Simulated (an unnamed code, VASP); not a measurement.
# HfO2 in two plane-wave programs, part 3 of 3

Wanted: the spread between two codes on one cell, functional and k mesh. The cell is taken from a series of runs on this material, whose earlier steps may have relaxed, scaled, displaced or heated it; both programs get it as it stands.

VASP 6.6.1 and the unnamed code.

So far: The structure; the unnamed code: zone-centre phonons, PBE, pair 1; VASP: zone-centre phonons, PBE, pair 1; Comparison.

### Step 5. VASP: zone-centre phonons, PBE, pair 2

Level of this step: PBE; plane waves and PAW (Hf_pv, O) (VASP).

Second derivatives magnify differences that forces hide, and they need a tight electronic threshold.

Contents of INCAR:

```
SYSTEM = HfO2
PREC = Accurate
ENCUT = 600
EDIFF = 1E-08
NELM = 120
ISMEAR = 0
SIGMA = 0.01
LREAL = .FALSE.
ALGO = Normal
GGA = PE
NBANDS = 17
LASPH = .TRUE.
LORBIT = 11
LWAVE = .FALSE.
LCHARG = .FALSE.
ISIF = 2
IBRION = 8
GGA_COMPAT = .FALSE.
EFERMI = MIDGAP
NELMDL = -8
KPAR = 2
```

Contents of POSCAR:

```
HfO2
1.0
    3.2198594457      0.0000000000      0.0000000000
   -1.6099297228      2.8166465420      0.0000000000
    0.0000000000      0.0000000000     28.3080000000
Hf O
1 2
Direct
    0.0000000000      0.0000000000      0.3532570298
    0.3328421566      0.6656843133      0.3877943207
    0.6671578433      0.3343156867      0.3187197389
```

Contents of KPOINTS:

```
Automatic mesh
0
Gamma
9 9 1
0 0 0
```

PAW data sets: Hf_pv and O (PBE family, release 64).

Run with:

```bash
> mpirun -np 2 vasp_std
```

Numbers of over 12 decimals in the logs are rounded to 6 here.

The program printed:

```text
[... set-up lines as in an earlier step ...]
 entering main loop
       N       E                     dE             d eps       ncg     rms          rms(c)
DAV:   1     0.154394000526E+03    0.15439E+03   -0.10701E+04  1058   0.106E+03
DAV:   2    -0.129158622122E+02   -0.16731E+03   -0.16036E+03  1177   0.226E+02
DAV:   3    -0.349815955907E+02   -0.22066E+02   -0.22002E+02   987   0.858E+01
DAV:   4    -0.353586028044E+02   -0.37701E+00   -0.37610E+00  1257   0.127E+01
[...]
DAV:  28    -0.298389853413E+02   -0.20230E-07    0.86373E-11   928   0.446E-05    0.117E-05
DAV:  29    -0.298389853532E+02   -0.11893E-07    0.13158E-10   727   0.375E-05    0.494E-06
DAV:  30    -0.298389853567E+02   -0.35502E-08    0.19061E-10   862   0.165E-05
   1 F= -.29838985E+02 E0= -.29838985E+02  d E =0.000000E+00
 Linear response reoptimize wavefunctions to high precision
DAV:   1    -0.298389853569E+02   -0.14370E-09    0.20017E-10   815   0.103E-05
DAV:   2    -0.298389853569E+02    0.14552E-10    0.19938E-10   884   0.203E-06
 Linear response DOF=           6
 Linear response progress:
[...]
RMM:  12    -0.363762143379E+00    0.16309E-07    0.76738E-08  1661   0.175E-04    0.205E-05
RMM:  13    -0.363762206092E+00   -0.62712E-07    0.94591E-08  1635   0.160E-04    0.219E-05
RMM:  14    -0.363762213416E+00   -0.73246E-08    0.44218E-08  1646   0.152E-04    0.443E-06
 first order change of Fermi-energy  -0.46721E-01
 force on displaced ion       2 direction 2 :  -0.000  -9.024   0.176
 Linear response progress:
  Degree of freedom:   6/  6
       N       E                     dE             d eps       ncg     rms          rms(c)
RMM:   1    -0.399368124781E+00   -0.39937E+00    0.29194E-01  1965   0.377E+00
RMM:   2    -0.394414379800E+00    0.49537E-02   -0.85193E-03  1392   0.599E-01    0.702E-01
RMM:   3    -0.395070005504E+00   -0.65563E-03   -0.14606E-03  1487   0.215E-01    0.444E-01
RMM:   4    -0.396679157450E+00   -0.16092E-02   -0.13479E-03  1406   0.219E-01    0.525E-02
[...]
RMM:  19    -0.395733157562E+00    0.67430E-07   -0.11796E-08  1639   0.169E-04    0.337E-06
RMM:  20    -0.395733144574E+00    0.12989E-07    0.12557E-08  1628   0.163E-04    0.270E-06
RMM:  21    -0.395733139688E+00    0.48857E-08    0.12991E-08  1604   0.143E-04    0.138E-06
 first order change of Fermi-energy  -0.30873E+01
 force on displaced ion       2 direction 3 :   0.000   0.199 -15.440
 Linear response finished
```

Parts of OUTCAR (step 5):

```text
  Total        0.1164420     -0.6279947     -0.4997661     -0.0000000      0.0068951      0.0000000
  in kB        0.7266776     -3.9191162     -3.1188817     -0.0000000      0.0430300      0.0000000
  external PRESSURE =      -2.1037734 kB  Pullay stress =       0.0000000 kB

 POSITION                                       TOTAL-FORCE (eV/Angst)
 -----------------------------------------------------------------------------------
      0.00000      0.00000     10.00000         0.000000     -0.000000      0.000000
     -0.00000      1.87500     10.97768         0.000000      0.003426     -0.211758
      1.60993      0.94165      9.02232        -0.000000     -0.003426      0.211758
 -----------------------------------------------------------------------------------
    total drift:                                0.000000      0.000000      0.000004

[... 1 part as in an earlier step ...]

[... 1 further part left out ...]
```

### Step 6. The unnamed code: zone-centre phonons, PBE, pair 2

The same cell, functional and mesh now go to the unnamed code, which takes its cutoff from its data sets.

The cell is taken from a series of runs on this material, whose earlier steps may have relaxed, scaled, displaced or heated it; both programs get it as it stands.

Contents of input.yaml:

```yaml
crystal:
  lattice:
    - [3.2198594457, 0.0, 0.0]
    - [-1.6099297228, 2.816646542, 0.0]
    - [0.0, 0.0, 28.308]
  atoms:
    - { symbol: Hf, position: [0.0, 0.0, 0.3532570298] }
    - { symbol: O, position: [0.3328421566, 0.6656843133, 0.3877943207] }
    - { symbol: O, position: [0.6671578434, 0.3343156867, 0.3187197389] }
  periodic: [true, true, false]
kpoints:
  mp_grid: { grid: [9, 9, 1] }
hamiltonian:
  xc: pbe
  pseudopotentials: { kind: paw, paw: { folder: soft_1 } }
scf:
  occupations: { method: fixed }
output:
  eigenvalues: true
phonons:
  method: dfpt
```

Run with:

```bash
> dft run input.yaml --threads 4 --pin off --max-ram 16384MiB --backend cpu --events-out ev --progress --plain --runs-dir out
```

The program printed:

```text
[...]
Crystal: 3 atoms, lattice volume = 256.731 Å³
Basis set: ecut = 420 eV, 5099 PW (Γ), exchange–correlation on 48×48×384 points (8 copies of the dense FFT grid, shifted against one another)
Bands: 23, of which v1, the nominal top of the filled ones, is band 19 counted from 1 (18 counted from 0)
Symmetry: 4 space group operations
[...]
k-point 2: bands = [... 15 lower, -10.7051, -9.4381, -8.5799, -8.0091, -2.8532, -1.7569, -1.5242, -0.2116]
  k-point 24: bands = [... 15 lower, -10.3188, -9.3504, -9.1567, -8.0394, -2.4086, -2.0713, -1.0247, 1.2722]
[...]
ASR residual: 3.398e-5 → 0.000e0 eV/Å²; symmetrization residual: 3.515e-6 eV/Å²
[...]
ASR residual per site (eV/Å²): 9.11e-6 3.40e-5 3.30e-5
  Γ frequencies (cm⁻¹): 0.00 0.00 0.00 259.91 270.18 504.75 511.43 527.82 542.47
[...]
[key lines of the parts left out:]
SCF converged after 12 iterations
Free energy (F): -16861.837370 eV
Fermi energy:    -7.901878 eV
```

Run time: 50 s. Hardware: 4 threads of Arm Neoverse V1, shared host; peak memory 0.93 GiB.

### Step 7. Comparison

What differs besides the data sets and the points named for the pairs above, as far as they apply: the data sets hold 38 valence electrons in the unnamed code (on its PAW soft_1 files) and 22 in VASP. Total energies have different zeros and are not compared.

Both answers:

```tsv
quantity	unnamed code	VASP	difference
optical mode 1 (cm⁻¹)	259.9	257.4	+0.98 %
optical mode 2 (cm⁻¹)	270.2	267.7	+0.92 %
optical mode 3 (cm⁻¹)	504.8	500.3	+0.88 %
optical mode 4 (cm⁻¹)	511.4	507.5	+0.78 %
optical mode 5 (cm⁻¹)	527.8	522.9	+0.94 %
optical mode 6 (cm⁻¹)	542.5	541.5	+0.18 %
```

Modes are paired by rising frequency, not by their patterns, so a pair may set unlike modes beside each other; they are those without the splitting of longitudinal modes. Where the cell holds vacuum, a pressure given here is an average over it and none of the material.

### Step 8. VASP: zone-centre phonons, PBE, pair 3

Second derivatives magnify differences that forces hide, and they need a tight electronic threshold.

INCAR is that of step 5.

Contents of POSCAR:

```
HfO2
1.0
    3.2523832784      0.0000000000      0.0000000000
   -1.6261916392      2.7884800765      0.0000000000
    0.0000000000      0.0000000000     28.3080000000
Hf O
1 2
Direct
    0.0000000000      0.0000000000      0.3532570298
    0.3338503478      0.6677006955      0.3877943463
    0.6661496522      0.3322993045      0.3187197133
```

KPOINTS is that of step 5.

Run with:

```bash
> mpirun -np 2 vasp_std
```

The program printed:

```text
[... set-up lines as in an earlier step ...]
 entering main loop
       N       E                     dE             d eps       ncg     rms          rms(c)
DAV:   1     0.155232330824E+03    0.15523E+03   -0.10599E+04  1050   0.105E+03
DAV:   2    -0.131024812182E+02   -0.16833E+03   -0.16207E+03  1199   0.223E+02
DAV:   3    -0.350199703860E+02   -0.21917E+02   -0.21853E+02  1006   0.849E+01
DAV:   4    -0.353588570479E+02   -0.33889E+00   -0.33812E+00  1261   0.121E+01
[...]
DAV:  28    -0.298389708506E+02   -0.21136E-07    0.75471E-11   929   0.453E-05    0.132E-05
DAV:  29    -0.298389708623E+02   -0.11687E-07    0.14111E-10   738   0.372E-05    0.515E-06
DAV:  30    -0.298389708659E+02   -0.36043E-08    0.19307E-10   865   0.164E-05
   1 F= -.29838971E+02 E0= -.29838971E+02  d E =0.000000E+00
 Linear response reoptimize wavefunctions to high precision
DAV:   1    -0.298389708659E+02    0.19099E-10    0.19093E-10   831   0.104E-05
 Linear response DOF=           6
 Linear response progress:
  Degree of freedom:   1/  6
[...]
RMM:  16    -0.363699558901E+00    0.32273E-08   -0.10754E-07  1678   0.225E-04    0.160E-06
RMM:  17    -0.363699557991E+00    0.90989E-09   -0.12173E-07  1634   0.222E-04    0.944E-07
RMM:  18    -0.363699558265E+00   -0.27382E-09   -0.71596E-08  1628   0.221E-04    0.655E-07
 first order change of Fermi-energy   0.54858E+00
 force on displaced ion       2 direction 2 :   0.000  -9.368  -0.203
 Linear response progress:
  Degree of freedom:   6/  6
       N       E                     dE             d eps       ncg     rms          rms(c)
RMM:   1    -0.399257885800E+00   -0.39926E+00    0.29306E-01  1966   0.377E+00
RMM:   2    -0.394414394085E+00    0.48435E-02   -0.84774E-03  1395   0.597E-01    0.703E-01
RMM:   3    -0.395070545631E+00   -0.65615E-03   -0.14659E-03  1488   0.216E-01    0.444E-01
RMM:   4    -0.396676042908E+00   -0.16055E-02   -0.13430E-03  1405   0.218E-01    0.521E-02
[...]
RMM:  24    -0.395732839998E+00    0.12681E-08   -0.12696E-07  1672   0.261E-04    0.198E-07
RMM:  25    -0.395732838396E+00    0.16019E-08   -0.12595E-07  1634   0.260E-04    0.301E-07
RMM:  26    -0.395732838811E+00   -0.41450E-09   -0.12539E-07  1575   0.260E-04    0.878E-08
 first order change of Fermi-energy  -0.30733E+01
 force on displaced ion       2 direction 3 :  -0.000  -0.182 -15.440
 Linear response finished
```

From OUTCAR (step 8):

```text
  Total       -0.6233116      0.1118205     -0.4996614      0.0000000     -0.0067765      0.0000000
  in kB       -3.8898903      0.6978360     -3.1182283      0.0000000     -0.0422899      0.0000000
  external PRESSURE =      -2.1034275 kB  Pullay stress =       0.0000000 kB

 POSITION                                       TOTAL-FORCE (eV/Angst)
 -----------------------------------------------------------------------------------
      0.00000      0.00000     10.00000         0.000000     -0.000000     -0.000000
      0.00000      1.86187     10.97768        -0.000000     -0.003375     -0.211748
      1.62619      0.92661      9.02232         0.000000      0.003375      0.211748
 -----------------------------------------------------------------------------------
    total drift:                                0.000000     -0.000000      0.000004

[... 1 part as in an earlier step ...]

[... 1 further part left out ...]
```

### Step 9. The unnamed code: zone-centre phonons, PBE, pair 3

The same cell, functional and mesh now go to the unnamed code, which takes its cutoff from its data sets.

The cell is taken from a series of runs on this material, whose earlier steps may have relaxed, scaled, displaced or heated it; both programs get it as it stands.

input.yaml, the sections that differ from step 6:

```yaml
crystal:
  lattice:
    - [3.2523832784, 0.0, 0.0]
    - [-1.6261916392, 2.7884800765, 0.0]
    - [0.0, 0.0, 28.308]
  atoms:
    - { symbol: Hf, position: [0.0, 0.0, 0.3532570298] }
    - { symbol: O, position: [0.3338503478, 0.6677006955, 0.3877943463] }
    - { symbol: O, position: [0.6661496522, 0.3322993045, 0.3187197133] }
  periodic: [true, true, false]
# kpoints, hamiltonian, scf, output, phonons: as in step 6
```

Run with:

```bash
> dft run input.yaml --threads 4 --pin off --max-ram 16384MiB --backend cpu --events-out ev --progress --plain --runs-dir out
```

The program printed:

```text
[...]
Crystal: 3 atoms, lattice volume = 256.731 Å³
Basis set: ecut = 420 eV, 5103 PW (Γ), exchange–correlation on 48×48×384 points (8 copies of the dense FFT grid, shifted against one another)
Bands: 23, of which v1, the nominal top of the filled ones, is band 19 counted from 1 (18 counted from 0)
Symmetry: 4 space group operations
[...]
k-point 2: bands = [... 15 lower, -10.6891, -9.4180, -8.6448, -7.9882, -2.8519, -1.8037, -1.4983, -0.1700]
  k-point 24: bands = [... 15 lower, -10.3244, -9.2728, -9.2090, -8.0371, -2.3933, -2.0106, -1.2090, 1.1625]
[...]
ASR residual: 1.306e-4 → 0.000e0 eV/Å²; symmetrization residual: 4.541e-6 eV/Å²
[...]
ASR residual per site (eV/Å²): 1.31e-4 4.91e-5 5.46e-5
  Γ frequencies (cm⁻¹): 0.00 0.00 0.00 260.01 270.07 504.75 511.41 527.82 542.49
[...]
[key lines of the parts left out:]
SCF converged after 11 iterations
Free energy (F): -16861.837373 eV
Fermi energy:    -7.900276 eV
```

Run time: 48 s. Hardware: 4 threads of Arm Neoverse V1, shared host; peak memory 0.94 GiB.

### Step 10. Side by side

What differs besides the data sets and the points named for the pairs above, as far as they apply: the data sets hold 38 valence electrons in the unnamed code (on its PAW soft_1 files) and 22 in VASP. Total energies have different zeros and are not compared.

The two programs side by side:

```tsv
quantity	unnamed code	VASP	difference
optical mode 1 (cm⁻¹)	260.0	257.2	+1.10 %
optical mode 2 (cm⁻¹)	270.1	267.9	+0.82 %
optical mode 3 (cm⁻¹)	504.8	500.4	+0.87 %
optical mode 4 (cm⁻¹)	511.4	507.3	+0.81 %
optical mode 5 (cm⁻¹)	527.8	522.9	+0.94 %
optical mode 6 (cm⁻¹)	542.5	541.5	+0.19 %
```

Modes are paired by rising frequency, not by their patterns, so a pair may set unlike modes beside each other; they are those without the splitting of longitudinal modes. Where the cell holds vacuum, a pressure given here is an average over it and none of the material.

### Step 11. Results

```yaml
r_m_s_difference_of_the_optical_zone_centre_modes_each_program_s_sorted_by_frequency_zone_centre_phonons_pbe_pair_1: 3.2 cm⁻¹
difference_in_optical_mode_5_zone_centre_phonons_pbe_pair_1: +1.0 %
r_m_s_difference_of_the_optical_zone_centre_modes_each_program_s_sorted_by_frequency_zone_centre_phonons_pbe_pair_2: 3.5 cm⁻¹
difference_in_optical_mode_1_zone_centre_phonons_pbe_pair_2: +1.0 %
r_m_s_difference_of_the_optical_zone_centre_modes_each_program_s_sorted_by_frequency_zone_centre_phonons_pbe_pair_3: 3.5 cm⁻¹
difference_in_optical_mode_1_zone_centre_phonons_pbe_pair_3: +1.1 %
```

**Reading.** The r.m.s. difference of the optical zone-centre modes, each program's sorted by frequency is 3.2 cm⁻¹ (zone-centre phonons, PBE, pair 1). The data sets hold unlike numbers of valence electrons (38 in the unnamed code and 22 in VASP), so part of the differences may come from the potentials. Among the rows given in per cent, the largest difference of the zone-centre phonons, PBE, pair 1 pair is in optical mode 5, +1.0 %. Among the rows given in per cent, the largest difference of the zone-centre phonons, PBE, pair 2 pair is in optical mode 1, +1.0 %. Among the rows given in per cent, the largest difference of the zone-centre phonons, PBE, pair 3 pair is in optical mode 1, +1.1 %. How closely two codes agree says nothing of how well the functional describes the real material.

[Lines on the potential files, build, host, timing and source positions are cut from VASP's logs without a mark.]

[Logs are printed without paths, hosts, clocks, repeated set-up lines and the standing remarks that a program may print on its own settings, such as how far it seeks lower states.]

[Hosts, paths, dates, database ids (printed as entryN), source tags and the programs' standing remarks are cut or masked in the printed files.]

[VASP runs that did not converge can be left out without a line of their own.]
